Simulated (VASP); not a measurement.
A convergence study with VASP on BaTiO3 (cubic perovskite): one setting is varied, all else stays as given below, so the limit is that of these other settings. Each run relaxes cell and ions from the cell shown. The basis is that of the starting cell, so low cut-offs carry a Pulay error.

```
BaTiO3
1.0
    4.00000     0.00000     0.00000
    0.00000     4.00000     0.00000
    0.00000     0.00000     4.00000
Ba Ti O
1 1 3
Direct
  0.00000   0.00000   0.00000
  0.50000   0.50000   0.50000
  0.50000   0.00000   0.50000
  0.00000   0.50000   0.50000
  0.50000   0.50000   0.00000
```

Computed with PBE GGA, VASP's PBE PAW potentials (set 64) (plane waves; VASP). The tightest run used: 800 eV cut-off, 4×4×4 Γ-centred mesh, Gaussian smearing of 0.050 eV, potentials Ba_sv Ti_sv O.

Gaps are read on the run's mesh, which can miss a band edge.

### Question
The settings run are ENCUT = 250; ENCUT = 300; ENCUT = 350; ENCUT = 400; ENCUT = 450; ENCUT = 500; ENCUT = 550; ENCUT = 600; ENCUT = 650; ENCUT = 750; ENCUT = 800. From which on does the relaxed volume stay within 0.1 Å³/atom of the tightest run?

### Answer
From ENCUT = 500 on: it is off by 0.011 there and by no more than 0.1 in any finer run, while ENCUT = 450 is off by 0.108.
| setting | relaxed volume (Å³/atom) | E (eV/atom) | gap on the mesh (eV) | plane waves | difference judged (Å³/atom) |
|---|---|---|---|---|---|
| ENCUT = 250 | 10.644 | -8.7618 | 1.974 | 592 | 2.479 |
| ENCUT = 300 | 11.573 | -8.2046 | 1.899 | 770 | 1.550 |
| ENCUT = 350 | 12.302 | -8.0340 | 1.822 | 968 | 0.822 |
| ENCUT = 400 | 12.763 | -7.9981 | 1.734 | 1189 | 0.360 |
| ENCUT = 450 | 13.015 | -7.9931 | 1.698 | 1406 | 0.108 |
| ENCUT = 500 | 13.112 | -7.9933 | 1.682 | 1647 | 0.011 |
| ENCUT = 550 | 13.124 | -7.9937 | 1.680 | 1924 | 0.001 |
| ENCUT = 600 | 13.113 | -7.9945 | 1.683 | 2176 | 0.010 |
| ENCUT = 650 | 13.106 | -7.9955 | 1.684 | 2469 | 0.017 |
| ENCUT = 750 | 13.113 | -7.9972 | 1.684 | 3016 | 0.010 |
| ENCUT = 800 | 13.123 | -7.9977 | 1.682 | 3328 | 0.000 |

The compound is BaTiO3 in the cubic perovskite structure, the ideal cubic form; the compound distorts at low or room temperature.
